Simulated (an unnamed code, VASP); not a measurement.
# Zn6SO7 in two plane-wave programs

One calculation is typed for both programs; each brings its own data sets. How far apart do they land? The cell is taken from a series of runs on this material, whose earlier steps may have relaxed, scaled, displaced or heated it; both programs get it as it stands.

Program: the unnamed code. Level of theory: plane waves, with VASP 6.6.1 beside it; LDA. Results are calculated unless marked as measured.

### Step 1. The structure

The cell holds 14 atoms: 1 S, 7 O and 6 Zn. Cell: a = 8.705 Å, b = 8.705 Å, c = 14.627 Å, α = 90.0°, β = 90.0°, γ = 120.0°. It derives from ZnO. As first built, before any earlier steps moved the atoms or strained the cell (in the runner's words): kind modified sheet; change sub; group S. Vacuum lies along c.

As a file:

```xyz
14
Lattice="8.2250 2.8492 0.0000 -6.5800 5.6984 0.0000 0.0000 0.0000 14.6268" Properties=species:S:1:pos:R:3
S     3.2840    1.9037    7.0677
O    -0.0208    3.8111    7.0725
O    -3.2957    3.7832    7.0726
O     3.2752    3.8615    7.0681
O     1.5926    0.9164    7.0693
O     1.6408    6.6516    7.0743
O     6.5903    3.8106    7.0719
O    -1.5923    6.6267    7.0652
Zn   -1.6705    4.7380    7.0690
Zn   -4.9323    4.7182    7.0702
Zn    0.0206    7.6238    7.0706
Zn    1.6059    4.7635    7.0702
Zn   -0.0072    1.9263    7.0704
Zn    4.9505    4.7400    7.0698
```

### Step 2. VASP: single point, LDA

A single point takes one fixed geometry, so differences don't come from the geometry; what else differs is listed under the comparison.

Lines of VASP's logs that name or quote its potential files are left out.

File INCAR:

```
SYSTEM = Zn6SO7
PREC = Accurate
ENCUT = 520
EDIFF = 1E-06
NELM = 200
ISMEAR = -1
SIGMA = 0.03
LREAL = .FALSE.
ALGO = Normal
GGA = CA
NBANDS = 81
ISPIN = 2
MAGMOM = -0 -0 -0 0 0 0 -0 0 0 0 0 0 0 0
LORBIT = 11
LWAVE = .FALSE.
LCHARG = .FALSE.
ISIF = 2
LDIPOL = .TRUE.
IDIPOL = 3
DIPOL = 0.5 0.5 0.483
LVHAR = .TRUE.
LASPH = .TRUE.
GGA_COMPAT = .FALSE.
NELMDL = -8
```

File POSCAR:

```
Zn6SO7
1.0
    8.2250000000      2.8492235785      0.0000000000
   -6.5800000000      5.6984471569      0.0000000000
    0.0000000000      0.0000000000     14.6267906313
S O Zn
1 7 6
Direct
    0.4760938623      0.0960232522      0.4832021119
    0.3803639806      0.4786115573      0.4835305793
    0.0931585469      0.6173129632      0.4835380626
    0.6716568836      0.3418136797      0.4832326984
    0.2301950843      0.0457097331      0.4833098443
    0.8094972254      0.7625146946      0.4836513768
    0.9544398037      0.1914891092      0.4834902225
    0.5262326958      0.8997840336      0.4830337604
    0.3300448140      0.6664302841      0.4832928061
    0.0448015625      0.8055869004      0.4833715005
    0.7662952536      0.9547335751      0.4833982528
    0.6171350694      0.5273554846      0.4833698874
    0.1925339141      0.2417678100      0.4833898677
    0.9052376937      0.3791947009      0.4833486144
```

File KPOINTS:

```
Automatic mesh
0
Gamma
6 6 1
0 0 0
```

PAW data sets: S, O and Zn (LDA family, release 64).

On the command line:

```console
> export OMP_NUM_THREADS=3
> mpirun -np 1 vasp_std
```

Numbers of over 12 decimals in the logs are rounded to 6 here.

The program printed:

```text
[banner, memory and clock lines left out]
running    1 mpi-ranks, on    1 nodes
 distrk:  each k-point on    1 cores,    1 groups
 distr:  one band on    1 cores,    1 groups
 Offloading initialized ...    1 GPUs detected
 POSCAR found type information on POSCAR S O Zn
 POSCAR found :  3 types and      14 ions
 LDA part: xc-table for (Slater(with rela. corr.)+CA(PZ))
 , standard interpolation
 POSCAR, INCAR and KPOINTS ok, starting setup
 FFT: planning ... GRIDC
 FFT: planning ... GRID_SOFT
 FFT: planning ... GRID
 WAVECAR not read
 entering main loop
       N       E                     dE             d eps       ncg     rms          rms(c)
DAV:   1     0.952538131926E+03    0.95254E+03   -0.48517E+04  6592   0.123E+03
DAV:   2     0.115500406660E+03   -0.83704E+03   -0.80180E+03  8010   0.300E+02
DAV:   3    -0.731029466233E+02   -0.18860E+03   -0.18627E+03  8721   0.138E+02
DAV:   4    -0.809482689474E+02   -0.78453E+01   -0.77992E+01  7738   0.323E+01
DAV:   5    -0.810587477875E+02   -0.11048E+00   -0.11041E+00  7750   0.389E+00
DAV:   6    -0.810610601033E+02   -0.23123E-02   -0.23118E-02  8055   0.538E-01
DAV:   7    -0.810611310468E+02   -0.70944E-04   -0.70940E-04  7800   0.893E-02
DAV:   8    -0.810611343239E+02   -0.32771E-05   -0.32771E-05  8024   0.172E-02    0.310E+01
DAV:   9    -0.676540347874E+02    0.13407E+02   -0.45679E+01 11677   0.774E+01    0.185E+01
DAV:  10    -0.682241518333E+02   -0.57012E+00   -0.13224E+01  7232   0.179E+01    0.119E+01
DAV:  11    -0.682982890111E+02   -0.74137E-01   -0.56575E+00  8393   0.974E+00    0.470E+00
DAV:  12    -0.678383341894E+02    0.45995E+00   -0.15407E+00 10904   0.940E+00    0.184E+00
DAV:  13    -0.678686129897E+02   -0.30279E-01   -0.29680E-01  7282   0.250E+00    0.692E-01
DAV:  14    -0.678715377172E+02   -0.29247E-02   -0.10070E-02  7607   0.997E-01    0.397E-01
[...]
DAV:  25    -0.678791562994E+02   -0.23395E-03   -0.17411E-05  7106   0.233E-02    0.408E-03
DAV:  26    -0.678791893010E+02   -0.33002E-04   -0.16906E-06  5848   0.860E-03    0.298E-03
DAV:  27    -0.678792226017E+02   -0.33301E-04   -0.19393E-06  5597   0.698E-03    0.201E-03
DAV:  28    -0.678792289015E+02   -0.62998E-05   -0.25294E-07  5124   0.321E-03    0.160E-03
DAV:  29    -0.678792322031E+02   -0.33016E-05   -0.13883E-07  4929   0.247E-03    0.978E-04
DAV:  30    -0.678792340582E+02   -0.18551E-05   -0.98926E-08  4986   0.155E-03    0.513E-04
DAV:  31    -0.678792350707E+02   -0.10125E-05   -0.56320E-08  4866   0.119E-03    0.363E-04
DAV:  32    -0.678792356223E+02   -0.55159E-06   -0.26522E-08  5017   0.768E-04
   1 F= -.67879236E+02 E0= -.67879236E+02  d E =-.577879E-08  mag=    -0.0000
```

Parts of OUTCAR (step 2):

```text
ion  position               nearest neighbor table
   1  0.476  0.096  0.483-   4 1.96   5 1.96   8 1.96
   2  0.380  0.479  0.484-  13 1.88  12 1.88   9 1.89
   3  0.093  0.617  0.484-  10 1.88   9 1.88  14 1.89
   4  0.672  0.342  0.483-  14 1.89  12 1.90   1 1.96
   5  0.230  0.046  0.483-  13 1.89  10 1.90   1 1.96
   6  0.809  0.763  0.484-  12 1.89  10 1.89  11 1.89
   7  0.954  0.191  0.483-  14 1.88  11 1.89  13 1.89
   8  0.526  0.900  0.483-   9 1.89  11 1.90   1 1.96
   9  0.330  0.666  0.483-   3 1.88   8 1.89   2 1.89
  10  0.045  0.806  0.483-   3 1.88   6 1.89   5 1.90
  11  0.766  0.955  0.483-   7 1.89   6 1.89   8 1.90
  12  0.617  0.527  0.483-   2 1.88   6 1.89   4 1.90
  13  0.193  0.242  0.483-   2 1.88   5 1.89   7 1.89
  14  0.905  0.379  0.483-   7 1.88   4 1.89   3 1.89

  LATTYP: Found a hexagonal cell.
 ALAT       =     8.7045218134
 C/A-ratio  =     1.6803669340

 Subroutine GETGRP returns: Found  1 space group operations
 (whereof  1 operations were pure point group operations)

The static configuration has the point symmetry C_1 .

 Found     20 irreducible k-points:

   k-points           NKPTS =     20   k-points in BZ     NKDIM =     20   number of bands    NBANDS=     81

   dimension x,y,z NGX =    70 NGY =   70 NGZ =  112
   dimension x,y,z NGXF=   140 NGYF=  140 NGZF=  224

   ENCUT  =  520.0 eV  38.22 Ry    6.18 a.u.  16.18 16.18 27.20*2*pi/ulx,y,z

   NELECT =     120.0000    total number of electrons

 k-points in reciprocal lattice and weights: Automatic mesh
   0.00000000  0.00000000  0.00000000       0.028
   0.16666667  0.00000000  0.00000000       0.056
   0.00000000  0.16666667  0.00000000       0.056
  -0.16666667  0.16666667  0.00000000       0.056
   0.33333333  0.00000000  0.00000000       0.056
   0.00000000  0.33333333  0.00000000       0.056
  -0.33333333  0.33333333  0.00000000       0.056
   0.50000000  0.00000000  0.00000000       0.028
   0.00000000  0.50000000  0.00000000       0.028
[...]
0.50000000 -0.16666667  0.00000000       0.056
   0.33333333  0.33333333  0.00000000       0.056

 dipolmoment           0.000000      0.000000      0.001672 electrons x Angstroem

 average (electrostatic) potential at core
       1 -96.4640       2 -79.7281       3 -79.7300       4 -79.9485       5 -79.9474
       6 -79.7111       7 -79.7314       8 -79.9304       9 -43.0607      10 -43.0585
      11 -43.0537      12 -43.0576      13 -43.0662      14 -43.0685

 E-fermi :  -2.7535

 spin component 1
 k-point     1 :       0.0000    0.0000    0.0000
  band No.  band energies     occupation
    ...
     56      -5.7816      1.00000
     57      -5.2158      1.00000
     58      -5.0926      1.00000
     59      -5.0911      1.00000
     60      -3.3273      1.00000
     61      -2.1855      0.00000
     62      -1.3423      0.00000
     63      -1.3283      0.00000
     64       0.3216      0.00000
     65       0.6547      0.00000
    ...

 k-point     2 :       0.1667    0.0000    0.0000
  band No.  band energies     occupation
    ...
     56      -5.6326      1.00000
     57      -5.6005      1.00000
     58      -5.1568      1.00000
     59      -4.8289      1.00000
     60      -3.3354      1.00000
     61      -2.1894      0.00000
     62      -1.4170      0.00000
     63      -1.2578      0.00000
     64       0.2058      0.00000
     65       0.3600      0.00000
    ...

 k-point     3 :       0.0000    0.1667    0.0000
  band No.  band energies     occupation
    ...
     56      -5.6331      1.00000
     57      -5.6014      1.00000
     58      -5.1572      1.00000
     59      -4.8275      1.00000
     60      -3.3354      1.00000
     61      -2.1898      0.00000
     62      -1.4128      0.00000
     63      -1.2619      0.00000
     64       0.2041      0.00000
     65       0.3601      0.00000
    ...

 k-point     4 :      -0.1667    0.1667    0.0000
  band No.  band energies     occupation
    ...
     56      -5.6332      1.00000
     57      -5.6012      1.00000
     58      -5.1577      1.00000
     59      -4.8271      1.00000
     60      -3.3353      1.00000
     61      -2.1905      0.00000
     62      -1.4068      0.00000
     63      -1.2678      0.00000
     64       0.2045      0.00000
     65       0.3601      0.00000
    ...

 k-point     5 :       0.3333    0.0000    0.0000
  band No.  band energies     occupation
    ...
     56      -5.6596      1.00000
     57      -5.5304      1.00000
     58      -5.3366      1.00000
     59      -4.6800      1.00000
     60      -3.3515      1.00000
     61      -2.1519      0.00000
     62      -1.5736      0.00000
     63      -1.0886      0.00000
     64      -0.2138      0.00000
     65       0.2796      0.00000
    ...

 k-point     6 :       0.0000    0.3333    0.0000
  band No.  band energies     occupation
    ...
     56      -5.6622      1.00000
     57      -5.5306      1.00000
     58      -5.3365      1.00000
     59      -4.6780      1.00000
     60      -3.3515      1.00000
     61      -2.1514      0.00000
     62      -1.5715      0.00000
     63      -1.0923      0.00000
     64      -0.2155      0.00000
     65       0.2813      0.00000
    ...

  Total      -13.4334546    -13.4496916     -0.1624203     -0.0230431     -0.0000725      0.0002660
  in kB      -22.4248104    -22.4519153     -0.2711324     -0.0384664     -0.0001210      0.0004441
  external PRESSURE =     -15.0492861 kB  Pullay stress =       0.0000000 kB

  energy-cutoff  :      520.00
  volume of cell :      959.78
      direct lattice vectors                 reciprocal lattice vectors
     8.225000000  2.849223579  0.000000000     0.086843248  0.100277945 -0.000000000
    -6.580000000  5.698447157  0.000000000    -0.043421624  0.125347431  0.000000000
     0.000000000  0.000000000 14.626790631     0.000000000 -0.000000000  0.068367698

 POSITION                                       TOTAL-FORCE (eV/Angst)
 -----------------------------------------------------------------------------------
      3.28404      1.90368      7.06770         0.001216     -0.005830     -0.001373
     -0.02077      3.81108      7.07250         0.004766     -0.021988     -0.006787
     -3.29569      3.78315      7.07261         0.015563      0.007699     -0.007594
      3.27524      3.86151      7.06814        -0.011415     -0.066856     -0.000976
      1.59258      0.91635      7.06927         0.059547      0.028027     -0.001240
      1.64077      6.65159      7.07427        -0.002147      0.005680     -0.008209
      6.59027      3.81060      7.07191        -0.016728      0.005375     -0.004250
     -1.59232      6.62673      7.06523        -0.053080      0.048877      0.002121
     -1.67049      4.73799      7.06902        -0.006244     -0.003894      0.005582
     -4.93227      4.71824      7.07017         0.013639      0.009484      0.006889
      0.02063      7.62385      7.07057        -0.014250      0.004063      0.001295
      1.60594      4.76346      7.07015        -0.000509     -0.019529      0.005288
     -0.00724      1.92627      7.07044         0.002701      0.008094      0.004295
      4.95048      4.74005      7.06984         0.006941      0.000798      0.004958
 -----------------------------------------------------------------------------------
    total drift:                                0.000317      0.000260      0.003986

  FREE ENERGIE OF THE ION-ELECTRON SYSTEM (eV)
  ---------------------------------------------------
  free  energy   TOTEN  =       -67.8792356223 eV

  energy  without entropy=      -67.8792356165  energy(sigma->0) =      -67.87923562

 vacuum level on the upper side and lower side of the slab         1.283         1.278

 total charge
# of ion       s       p       d       tot
------------------------------------------
    1        1.467   1.927   0.000   3.394
    2        1.529   3.440   0.000   4.969
    3        1.529   3.440   0.000   4.969
    4        1.550   3.382   0.000   4.933
    5        1.550   3.382   0.000   4.932
    6        1.530   3.436   0.000   4.967
    7        1.529   3.440   0.000   4.969
    8        1.550   3.382   0.000   4.932
    9        0.504   0.491   9.876  10.872
   10        0.503   0.489   9.876  10.868
   11        0.503   0.489   9.876  10.868
   12        0.503   0.489   9.876  10.868
   13        0.504   0.491   9.876  10.871
   14        0.504   0.491   9.876  10.871
--------------------------------------------------
tot         15.256  28.770  59.255 103.281

 magnetization (x)
# of ion       s       p       d       tot
------------------------------------------
    1       -0.000  -0.000   0.000  -0.000
    2       -0.000  -0.000   0.000  -0.000
    3        0.000  -0.000   0.000  -0.000
    4       -0.000  -0.000   0.000  -0.000
    5        0.000  -0.000   0.000  -0.000
    6        0.000  -0.000   0.000  -0.000
    7        0.000  -0.000   0.000  -0.000
    8        0.000  -0.000   0.000  -0.000
    9        0.000   0.000   0.000   0.000
   10        0.000   0.000  -0.000   0.000
   11        0.000   0.000  -0.000   0.000
   12        0.000   0.000   0.000   0.000
   13       -0.000   0.000   0.000   0.000
   14       -0.000  -0.000   0.000  -0.000
--------------------------------------------------
tot          0.000  -0.000   0.000  -0.000

[... 1 further part left out ...]
```

[end of part 1 of 2]

[Lines on the potential files, build, host, timing and source positions are cut from VASP's logs without a mark.]

[Logs are printed without paths, hosts, clocks, repeated set-up lines and the standing remarks that a program may print on its own settings, such as how far it seeks lower states.]

[Hosts, paths, dates, database ids (printed as entryN), source tags and the programs' standing remarks are cut or masked in the printed files.]

[VASP runs that did not converge can be left out without a line of their own.]
